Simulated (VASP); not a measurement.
# A metal, barrier and metal stack: HfN/WS2/HfB2, part 3 of 3

Aim: relax the stack and read the potential and the states layer by layer.

VASP 6.6.1; PBE, no spin polarisation; plane waves and PAW (Hf, N, S, W, B).

So far. Step 2 (Relaxing the slab): The run ended after 59 ionic steps, 1.500 eV below its first step, once the forces on the free atoms met EDIFFG = -0.03.

### Step 3. Vacuum level and density of states

A static run writes the electrostatic potential without exchange and correlation (LVHAR), which is flat in the vacuum and gives the level to count from. The dipole correction cancels the field that unlike faces would set up across the vacuum.

File INCAR:

```
SYSTEM = Hf2B2WS2N
PREC = Normal
ENCUT = 400
EDIFF = 1E-06
NELM = 120
ISMEAR = -1
SIGMA = 0.1
LREAL = Auto
ALGO = Fast
GGA = PE
NBANDS = 73
LASPH = .TRUE.
LORBIT = 11
LWAVE = .FALSE.
LCHARG = .TRUE.
IDIPOL = 3
LDIPOL = .TRUE.
DIPOL = 0.5 0.5 0.517
LVHAR = .TRUE.
LVACPOTAV = .TRUE.
LELF = .TRUE.
NEDOS = 1500
```

File POSCAR:

```
Hf2B2WS2N
1.0
    3.1700000000      0.0000000000      0.0000000000
   -1.5850000000      2.7453005300      0.0000000000
    0.0000000000      0.0000000000     40.3032860983
Hf N S W B
4 2 4 2 4
Direct
    0.3333333300      0.6666666700      0.1988646180
    0.0000000000      0.0000000000      0.2685883911
    0.3333333300      0.6666666700      0.7149642823
    0.3333333300      0.6666666700      0.8011662855
    0.6666666700      0.3333333300      0.2278804693
    0.3333333300      0.6666666700      0.2896546527
    0.6666666700      0.3333333300      0.3669117152
    0.6666666700      0.3333333300      0.4448357798
    0.3333333300      0.6666666700      0.5232388800
    0.3333333300      0.6666666700      0.6011720222
    0.3333333300      0.6666666700      0.4059276952
    0.6666666700      0.3333333300      0.5621866596
    0.6666666700      0.3333333300      0.6750621593
    0.0000000000      0.0000000000      0.6749928137
    0.6666666700      0.3333333300      0.7594065440
    0.0000000000      0.0000000000      0.7594027206
```

File KPOINTS:

```
Automatic mesh
0
Gamma
9 9 1
0 0 0
```

Potentials, in the order of the species: Hf, N, S, W and B (PBE family, release 64).

Run with:

```
$ mpirun -np 4 vasp_std
```

What it wrote:

```text
[banner, memory and clock lines left out]
running    4 mpi-ranks, on    1 nodes
 distrk:  each k-point on    4 cores,    1 groups
 distr:  one band on    1 cores,    4 groups

 POSCAR found type information on POSCAR HfN S W B
 POSCAR found :  5 types and      16 ions
 LDA part: xc-table for (Slater+PW92), standard interpolation
|                                                                             |
|           W    W    AA    RRRRR   N    N  II  N    N   GGGG   !!!           |
|           W    W   A  A   R    R  NN   N  II  NN   N  G    G  !!!           |
|           W    W  A    A  R    R  N N  N  II  N N  N  G       !!!           |
|           W WW W  AAAAAA  RRRRR   N  N N  II  N  N N  G  GGG   !            |
|           WW  WW  A    A  R   R   N   NN  II  N   NN  G    G                |
|           W    W  A    A  R    R  N    N  II  N    N   GGGG   !!!           |
|                                                                             |
|     The number of bands has been changed from the values supplied in        |
|     The orbitals not found in the WAVECAR file will be initialized with     |
|     random numbers, which is usually adequate. For correlated               |
|     calculations, however, you should redo the groundstate calculation.     |
|     I found NBANDS = 73. Now, NBANDS = 76.                                  |
|                                                                             |

 POSCAR, INCAR and KPOINTS ok, starting setup
 FFT: planning ... GRIDC
 FFT: planning ... GRID_SOFT
 FFT: planning ... GRID
 WAVECAR not read
 entering main loop
       N       E                     dE             d eps       ncg     rms          rms(c)
DAV:   1     0.266988984009E+03    0.26699E+03   -0.25282E+04  1856   0.661E+02
DAV:   2    -0.122617345269E+03   -0.38961E+03   -0.36344E+03  2324   0.173E+02
DAV:   3    -0.155978340828E+03   -0.33361E+02   -0.32425E+02  2360   0.492E+01
DAV:   4    -0.156837300985E+03   -0.85896E+00   -0.85489E+00  2408   0.818E+00
DAV:   5    -0.156863327913E+03   -0.26027E-01   -0.26008E-01  2512   0.130E+00    0.561E+01
RMM:   6    -0.830807192851E+03   -0.67394E+03   -0.12448E+02  2749   0.200E+01    0.690E+01
RMM:   7    -0.122166555831E+04   -0.39086E+03   -0.12590E+02  3016   0.189E+01    0.794E+01
RMM:   8    -0.772597730289E+03    0.44907E+03   -0.25048E+02  3169   0.256E+01    0.807E+01
RMM:   9    -0.361986843948E+03    0.41061E+03   -0.31722E+01  2673   0.107E+01    0.697E+01
RMM:  10    -0.224112538129E+03    0.13787E+03   -0.30841E+01  2568   0.895E+00    0.361E+01
RMM:  11    -0.160788144475E+03    0.63324E+02   -0.24940E+01  2491   0.864E+00    0.284E+01
RMM:  12    -0.150805633649E+03    0.99825E+01   -0.43790E+00  2225   0.493E+00    0.208E+01
RMM:  13    -0.153301687787E+03   -0.24961E+01   -0.15237E+00  2370   0.269E+00    0.197E+01
RMM:  14    -0.155851460810E+03   -0.25498E+01   -0.14432E+00  2381   0.228E+00    0.183E+01
RMM:  15    -0.144834639668E+03    0.11017E+02   -0.98812E-01  2375   0.185E+00    0.142E+01
RMM:  16    -0.143260949291E+03    0.15737E+01   -0.67922E-01  2437   0.149E+00    0.126E+01
RMM:  17    -0.141990715749E+03    0.12702E+01   -0.19673E-01  2566   0.883E-01    0.113E+01
RMM:  18    -0.140713452056E+03    0.12773E+01   -0.25703E-01  2484   0.931E-01    0.958E+00
RMM:  19    -0.138034801770E+03    0.26787E+01   -0.78196E-01  2831   0.156E+00    0.592E+00
RMM:  20    -0.137542253261E+03    0.49255E+00   -0.12099E-01  2412   0.761E-01    0.458E+00
RMM:  21    -0.137287904781E+03    0.25435E+00   -0.51471E-01  2798   0.134E+00    0.303E+00
RMM:  22    -0.137081634043E+03    0.20627E+00   -0.41407E-02  2322   0.489E-01    0.248E+00
RMM:  23    -0.136764836783E+03    0.31680E+00   -0.12506E-01  2570   0.715E-01    0.203E+00
RMM:  24    -0.136618990763E+03    0.14585E+00   -0.32918E-02  2342   0.388E-01    0.164E+00
RMM:  25    -0.136552789962E+03    0.66201E-01   -0.15028E-02  2332   0.275E-01    0.150E+00
RMM:  26    -0.136479146525E+03    0.73643E-01   -0.14920E-02  2404   0.238E-01    0.126E+00
RMM:  27    -0.136359700609E+03    0.11945E+00   -0.65219E-02  2818   0.409E-01    0.106E+00
RMM:  28    -0.136315179737E+03    0.44521E-01   -0.93910E-03  2386   0.187E-01    0.856E-01
RMM:  29    -0.136275378943E+03    0.39801E-01   -0.23864E-02  2639   0.261E-01    0.538E-01
RMM:  30    -0.136266162675E+03    0.92163E-02   -0.53087E-03  2443   0.140E-01    0.376E-01
[...]
RMM:  35    -0.136261792910E+03    0.72576E-03   -0.12401E-04  2260   0.264E-02    0.125E-01
RMM:  36    -0.136261139097E+03    0.65381E-03   -0.18363E-04  2339   0.231E-02    0.759E-02
RMM:  37    -0.136261077002E+03    0.62095E-04   -0.46647E-05  2437   0.135E-02    0.567E-02
RMM:  38    -0.136261085820E+03   -0.88188E-05   -0.29773E-04  2777   0.270E-02    0.278E-02
RMM:  39    -0.136261109865E+03   -0.24044E-04   -0.14076E-05  2319   0.969E-03    0.217E-02
RMM:  40    -0.136261193955E+03   -0.84090E-04   -0.63303E-06  2274   0.526E-03    0.170E-02
RMM:  41    -0.136261253164E+03   -0.59209E-04   -0.96169E-06  2353   0.559E-03    0.118E-02
RMM:  42    -0.136261299109E+03   -0.45945E-04   -0.92128E-06  2415   0.539E-03    0.162E-02
RMM:  43    -0.136261294274E+03    0.48354E-05   -0.27738E-06  2038   0.333E-03    0.108E-02
RMM:  44    -0.136261307490E+03   -0.13216E-04   -0.28318E-06  2175   0.307E-03    0.909E-03
RMM:  45    -0.136261308874E+03   -0.13841E-05   -0.23063E-06  2036   0.270E-03    0.524E-03
RMM:  46    -0.136261308544E+03    0.32947E-06   -0.72608E-07  1649   0.162E-03
|                                                                             |
|           W    W    AA    RRRRR   N    N  II  N    N   GGGG   !!!           |
|           W    W   A  A   R    R  NN   N  II  NN   N  G    G  !!!           |
|           W    W  A    A  R    R  N N  N  II  N N  N  G       !!!           |
|           W WW W  AAAAAA  RRRRR   N  N N  II  N  N N  G  GGG   !            |
|           WW  WW  A    A  R   R   N   NN  II  N   NN  G    G                |
|           W    W  A    A  R    R  N    N  II  N    N   GGGG   !!!           |
|                                                                             |
|     Did not find any points to average over, which means that no vacuum     |
|     field-free region was found. Please increase the size of  your cell     |
|     in the dimension of the dipole correction to obtain accurate            |
|     workfunction values.                                                    |
|                                                                             |

   1 F= -.13626131E+03 E0= -.13613339E+03  d E =-.255842E+00
```

Elapsed: 63 s, on 4 MPI ranks of Intel Xeon 6975P-C (Granite Rapids), shared host; peak memory 0.7 GiB.

From OUTCAR (step 3):

```text
The static configuration has the point symmetry C_3v.

 Found     12 irreducible k-points:

   k-points           NKPTS =     12   k-points in BZ     NKDIM =     12   number of bands    NBANDS=     76

   NELECT =      74.0000    total number of electrons

 dipolmoment           0.000000      0.000000     -0.016000 electrons x Angstroem

 E-fermi :   2.3041

 k-point     1 :       0.0000    0.0000    0.0000
  band No.  band energies     occupation
    ...
     32       1.4498      1.99961
     33       1.7963      1.98762
     34       1.7963      1.98762
     35       1.8823      1.97097
     36       2.3163      0.93932
     37       2.6015      0.09719
     38       3.6727      0.00000
     39       3.6727      0.00000
     40       3.8252      0.00000
     41       4.2757      0.00000
    ...

 k-point     2 :       0.1111   -0.0000    0.0000
  band No.  band energies     occupation
    ...
     33       1.3968      1.99977
     34       1.4242      1.99970
     35       1.7906      1.98829
     36       2.1075      1.75447
     37       2.3541      0.75532
     38       3.3682      0.00005
     39       3.4434      0.00002
     40       3.9360      0.00000
     41       4.0646      0.00000
     42       4.2224      0.00000
    ...

  Total        1.5784587      1.5784587      0.5786767     -0.0000000      0.0000000     -0.0000000
  in kB        7.2103140      7.2103140      2.6433640     -0.0000000      0.0000000     -0.0000000
  external PRESSURE =       5.6879974 kB  Pullay stress =       0.0000000 kB

 POSITION                                       TOTAL-FORCE (eV/Angst)
 -----------------------------------------------------------------------------------
     -0.00000      1.83020      8.01490        -0.000000     -0.000000      0.001582
      0.00000      0.00000     10.82499         0.000000     -0.000000      0.026914
     -0.00000      1.83020     28.81541        -0.000000      0.000000      0.007336
     -0.00000      1.83020     32.28963        -0.000000     -0.000000     -0.009745
      1.58500      0.91510      9.18433         0.000000     -0.000000      0.003214
     -0.00000      1.83020     11.67403         0.000000      0.000000      0.000078
      1.58500      0.91510     14.78775         0.000000     -0.000000     -0.005523
      1.58500      0.91510     17.92834        -0.000000     -0.000000     -0.006497
     -0.00000      1.83020     21.08825         0.000000     -0.000000     -0.000797
     -0.00000      1.83020     24.22921        -0.000000     -0.000000      0.000892
     -0.00000      1.83020     16.36022        -0.000000     -0.000000     -0.021327
      1.58500      0.91510     22.65797        -0.000000      0.000000      0.000634
      1.58500      0.91510     27.20722         0.000000     -0.000000      0.003490
      0.00000      0.00000     27.20443        -0.000000     -0.000000      0.001788
      1.58500      0.91510     30.60658        -0.000000     -0.000000     -0.000688
      0.00000      0.00000     30.60643        -0.000000     -0.000000     -0.001350
 -----------------------------------------------------------------------------------
    total drift:                               -0.000066     -0.000052      0.113474

  FREE ENERGIE OF THE ION-ELECTRON SYSTEM (eV)
  ---------------------------------------------------
  free  energy   TOTEN  =      -136.2613085445 eV

  energy  without entropy=     -136.0054664546  energy(sigma->0) =     -136.13338750

 vacuum level on the upper side and lower side of the slab         6.800         7.128

 total charge
# of ion       s       p       d       tot
------------------------------------------
    1        0.551   0.641   2.083   3.276
    2        0.568   0.803   2.521   3.891
    3        0.501   0.745   2.453   3.699
    4        0.542   0.538   2.132   3.212
    5        1.262   2.421   0.000   3.683
    6        1.291   2.441   0.000   3.732
    7        1.363   2.350   0.000   3.713
    8        1.359   2.361   0.000   3.721
    9        1.360   2.359   0.000   3.719
   10        1.365   2.341   0.000   3.706
   11        0.565   0.711   4.245   5.522
   12        0.565   0.711   4.246   5.522
   13        0.680   1.159   0.000   1.839
   14        0.680   1.158   0.000   1.838
   15        0.662   1.248   0.000   1.910
   16        0.662   1.249   0.000   1.911
--------------------------------------------------
tot         13.977  23.234  17.681  54.891

[... 6 parts as in an earlier step ...]

[... 6 further parts left out ...]
```

Numbers from this step:

```yaml
electronic_cycles: 46
energy_at_zero_smearing: -136.1334 eV
fermi_energy: 2.304 eV
dos_at_the_fermi_level: 7.801 states/eV/cell
dipole_moment: 0, 0, -0.016 e·Å
vacuum_levels: 6.819, 7.151 eV
work_functions_of_the_upper_and_lower_face: 4.515, 4.847 eV
```

The density of states has structure finer than the step of the table below, so its rows give means over 1 eV, whole bins alone (the curve runs from -12.0 to 7.88 eV). Peaks (eV: height): total -3.7: 12.0, -2.4: 13.4, 2.4: 13.2, 6.1: 10.9; Hf s -6.3: 0.576, -5.5: 0.438, -3.9: 0.288, 6.5: 0.407; Hf p -3.8: 0.412, -1.9: 0.449, 0.1: 0.651, 6.1: 0.456; Hf d 0.1: 4.17, 3.9: 4.16, 4.6: 4.70, 6.2: 4.24; N s 3.0: 0.0463, 4.6: 0.096, 6.0: 0.160, 7.1: 0.0782.

Means over bins of 0.083 eV. The density of states by energy, zero at the Fermi level; means over each step; 7 of 13 lines; values in states/eV/cell:

| energy (eV) | total | Hf s | Hf p | Hf d | N s | N p | S s |
| --- | --- | --- | --- | --- | --- | --- | --- |
| -11 | 0.510 | 0.0595 | 0.0364 | 0.0248 | 0 | 0 | 1.3e-4 |
| -10 | 1.11 | 0.0859 | 0.0790 | 0.0797 | 0 | 0 | 9.1e-4 |
| -9 | 1.25 | 0.0664 | 0.0696 | 0.148 | 0 | 0 | 6.4e-4 |
| -8 | 1.05 | 0.0455 | 0.0604 | 0.141 | 0 | 2.4e-5 | 1.8e-4 |
| -7 | 2.16 | 0.121 | 0.0914 | 0.223 | 0.00452 | 0.142 | 0.0191 |
| -6 | 7.66 | 0.437 | 0.218 | 0.677 | 0.0237 | 0.621 | 0.0705 |
| -5 | 8.65 | 0.262 | 0.306 | 1.07 | 0.00836 | 1.11 | 0.172 |
| -4 | 9.64 | 0.191 | 0.308 | 1.28 | 0.00634 | 0.874 | 0.0951 |
| -3 | 8.54 | 0.134 | 0.302 | 1.31 | 0.0137 | 0.571 | 0.0400 |
| -2 | 10.5 | 0.200 | 0.375 | 1.56 | 0.0280 | 1.30 | 0.0742 |
| -1 | 7.01 | 0.149 | 0.249 | 1.03 | 0.00673 | 0.111 | 0.0370 |
| 0 | 6.72 | 0.110 | 0.551 | 2.72 | 0.00376 | 0.267 | 0.0107 |
| 1 | 1.59 | 0.00892 | 0.0629 | 0.795 | 0.00200 | 0.0487 | 0.00199 |
| 2 | 8.93 | 0.0792 | 0.115 | 2.67 | 0.0164 | 0.185 | 0.0414 |
| 3 | 11.2 | 0.0972 | 0.0960 | 3.10 | 0.0284 | 0.189 | 0.0930 |
| 4 | 9.64 | 0.116 | 0.144 | 3.77 | 0.0398 | 0.232 | 0.0738 |
| 5 | 9.03 | 0.139 | 0.183 | 3.95 | 0.0482 | 0.263 | 0.0732 |
| 6 | 9.06 | 0.325 | 0.349 | 3.52 | 0.125 | 0.350 | 0.0576 |
| 7 | 8.45 | 0.357 | 0.296 | 2.18 | 0.0530 | 0.171 | 0.0942 |

The planar average of the electrostatic potential oscillates, so the rows of the table below give means over windows of 2 Å about each position, cut where the curve ends. Its maxima inside the range that stand out by 2 % of the span (Å: eV): 8.6: -8.23, 9.8: -3.55, 13.0: 5.49, 15.6: -5.81, 17.1: -5.87, 19.5: 4.70, 21.9: -5.96, 23.5: -6.00, 25.8: 4.81, 28.0: -4.91, 29.8: -3.67, 30.6: -9.54, 31.3: -4.76. Its minima: 8.1: -10.3, 8.9: -9.13, 11.4: -11.1, 14.8: -14.6, 16.3: -9.91, 17.9: -14.6, 21.2: -14.7, 22.7: -10.0, 24.2: -14.7, 27.5: -9.45, 28.8: -9.19, 30.3: -9.98, 30.8: -10.2, 32.3: -9.53.

Zero at the Fermi level. Table of planar average of the electrostatic potential by height; means over each step:

| height (Å) | planar average of the electrostatic potential (eV) |
| --- | --- |
| 0 | 4.65 |
| 2 | 4.85 |
| 4 | 4.83 |
| 6 | 3.29 |
| 8 | -7.99 |
| 10 | -7.04 |
| 12 | -2.90 |
| 14 | -2.32 |
| 16 | -8.53 |
| 18 | -7.29 |
| 20 | 0.0988 |
| 22 | -9.67 |
| 24 | -8.84 |
| 26 | 1.54 |
| 28 | -7.69 |
| 30 | -7.48 |
| 32 | -7.38 |
| 34 | 1.82 |
| 36 | 4.48 |
| 38 | 4.51 |
| 40 | 4.52 |

Density of states in the PAW spheres, an atom over height of the layer and energy from the Fermi level.

Values in states/eV, 22 rows by 14 columns, each cell a mean:
```
1.35 0.13 0.10 0.08 0.00 0.01 0.00 0.01 0.05 0.02 0.10 0.28 0.05 0.99
2.14 0.19 0.11 0.15 0.02 0.15 0.03 0.03 0.15 0.04 0.24 0.53 0.07 1.27
1.22 0.11 0.09 0.08 0.07 0.51 0.07 0.05 0.36 0.06 0.26 0.52 0.06 0.87
0.48 0.10 0.06 0.04 0.20 1.08 0.17 0.15 0.91 0.16 0.17 0.32 0.06 0.65
0.08 0.03 0.03 0.04 0.30 1.10 0.27 0.26 1.21 0.27 0.22 0.49 0.07 0.53
0.05 0.03 0.29 0.46 0.46 0.55 0.43 0.38 0.69 0.39 0.29 0.59 0.07 0.54
0.15 0.11 1.02 1.44 0.55 0.57 0.51 0.48 0.50 0.49 0.26 0.54 0.12 0.53
0.20 0.15 1.11 1.35 0.78 1.05 0.74 0.68 0.92 0.68 0.20 0.59 0.20 0.51
0.13 0.10 0.61 0.63 0.38 0.81 0.41 0.56 0.96 0.54 0.29 0.84 0.27 0.50
0.09 0.05 0.41 0.35 0.27 0.63 0.29 0.30 0.66 0.29 0.25 0.65 0.27 0.44
0.11 0.07 0.88 0.67 0.58 1.11 0.59 0.47 0.91 0.44 0.13 0.34 0.20 0.30
0.18 0.16 0.87 0.62 0.40 0.73 0.42 0.53 0.93 0.50 0.27 0.55 0.36 0.42
0.51 0.79 0.46 0.20 0.40 0.76 0.41 0.34 0.64 0.35 0.12 0.29 0.26 0.23
0.71 1.11 0.45 0.10 0.50 0.88 0.49 0.49 0.92 0.52 0.06 0.23 0.23 0.21
0.74 1.12 0.50 0.06 0.31 0.52 0.32 0.36 0.61 0.37 0.12 0.30 0.15 0.20
0.51 0.68 0.34 0.05 0.30 0.56 0.31 0.30 0.50 0.29 0.14 0.33 0.26 0.28
0.41 0.47 0.26 0.06 0.37 0.84 0.40 0.36 0.78 0.36 0.14 0.26 0.15 0.18
0.69 0.72 0.39 0.09 0.25 0.60 0.31 0.35 0.72 0.32 0.21 0.29 0.13 0.15
0.36 0.36 0.21 0.04 0.12 0.26 0.14 0.17 0.33 0.16 0.14 0.20 0.15 0.12
0.06 0.05 0.03 0.01 0.02 0.04 0.02 0.05 0.09 0.04 0.05 0.09 0.13 0.09
0.00 0.00 0.00 0.00 0.00 0.00 0.00 0.00 0.01 0.00 0.16 0.15 0.12 0.08
0.00 0.00 0.00 0.00 0.00 0.00 0.00 0.00 0.00 0.00 0.15 0.17 0.12 0.08
```
Columns: height of the layer (Å) from 8 to 32.3 (not evenly spaced); rows upwards: energy from the Fermi level (eV) from -7.9 to 0.5.

Valence density in the ca plane at fractional y = 0.667, with atoms of Hf and N and S and W within 0.2 Å of it. It is the smooth field of the valence electrons, not physical close to the nuclei.

Ten steps, logarithmic in the rise over the least value, from '0' (0.0 e/Å³) to '9' (3.5 e/Å³), each cell a mean:
```
00012333445554444332111245665544456654211123
00012333445554443332111245665544456654211123
00012333445543345554211234555555555543211345
00012344444433356886421123445566555432113467
00011344333333458998531112345666654321113676
00011344333333458998531012345666654321113676
00012344344333356887421123445566554432113567
00012334444443345554311134555555555543212345
```
Columns run along c (16.0 Å, from fractional 0.13 to 0.53 of the cell), rows up along a (3.2 Å). Atoms in or near the plane, at fractional coordinates: Hf at (0.20, 0.33), N at (0.29, 0.33), S at (0.52, 0.33), W at (0.41, 0.33).

ELF in the ca plane at fractional y = 0.667, with atoms of Hf and N and S and W within 0.2 Å of it. It is the smooth field of the valence electrons, not physical close to the nuclei.

Ten even steps from '0' (0.00) to '9' (0.93), each cell a mean:
```
13566653236764100122100378877533467887400023
01567753246774100111000378877533467887400012
01444421124553113577510246776322257765201467
03221100001222147888730013443100134432004898
02100000000011368657860000222000022210017997
01100000000011368647860000122000022210017996
02221000001221247888740012343100123421005998
02444321113552114677510146675322246764101578
```
Columns run along c (16.0 Å, from fractional 0.13 to 0.53 of the cell), rows up along a (3.2 Å). Atoms in or near the plane, at fractional coordinates: Hf at (0.20, 0.33), N at (0.29, 0.33), S at (0.52, 0.33), W at (0.41, 0.33).

Electrostatic potential energy in the ca plane at fractional y = 0.667, with atoms of Hf and N and S and W within 0.2 Å of it. With pseudopotentials it is smooth inside the atoms' cores, unlike the true potential.

Ten even steps from '0' (-47 eV) to '9' (8 eV), each cell a mean:
```
88888887766789999998788888887889999999987667
88888887766789999998788888887789999999987667
77778888777899999998888777788899999988887778
54457888887669999999987544678999999831378888
43346889984005999999985433578999999500038887
43346889984005999999985323478999999500038887
54457888887458999999986544678999999730268888
76678888777899999999888766788899999987888778
```
Columns run along c (16.0 Å, from fractional 0.19 to 0.58 of the cell; values clipped at the 3rd and 97th percentile), rows up along a (3.2 Å). Atoms in or near the plane, at fractional coordinates: Hf at (0.20, 0.33), N at (0.29, 0.33), S at (0.52, 0.33), W at (0.41, 0.33).

The map of layer states is cut here 0.5 eV above the Fermi level, so it leaves out the states above that.

The vacuum level lies 4.51 eV above the Fermi level at the upper face; the two faces differ by 0.33 eV, the step that the slab's dipole of -0.016 e·Å makes.

The program found no field-free point at its default tolerance, and its printed vacuum level lies off the flat part of the planar average, by -0.02 eV at the upper face; the levels here are read from the flat part.

On this mesh the fine structure of the density of states is sampling noise, and high empty states may be cut by the number of bands.

### Step 4. Derived quantities

This step: slab, PBE; plane waves and PAW (VASP 6.6.1).

This step runs nothing: it gathers the runs above.

### Step 5. What came out

```json
{
 "work function of the clean slab": "4.51 eV",
 "work function of the lower face": "4.85 eV"
}
```

What this shows: The work function is 4.51 eV at the upper face and 4.85 eV at the lower. At the Fermi level the layers hold between 0.027 and 1.7 states/eV an atom; the least lies at a height of 14.8 Å. The atom that ends on top (Hf) moved inwards by 0.01 Å, counted from the mean of all atoms. Spin-orbit coupling is left out, which matters for the heavy elements here. The cell in the plane was kept as given and was not relaxed here.

[Lines on the potential files, build, host, timing and source positions are cut from VASP's logs without a mark.]

[Logs are printed without paths, hosts, clocks, repeated set-up lines and the standing remarks that a program may print on its own settings, such as how far it seeks lower states.]

[Hosts, paths, dates, database ids (printed as entryN), source tags and the programs' standing remarks are cut or masked in the printed files.]

[Runs that stopped without an error message from VASP are left out.]

[In band tables of VASP the shares of atoms and orbitals are scaled to a sum of 1 inside the atoms' spheres.]
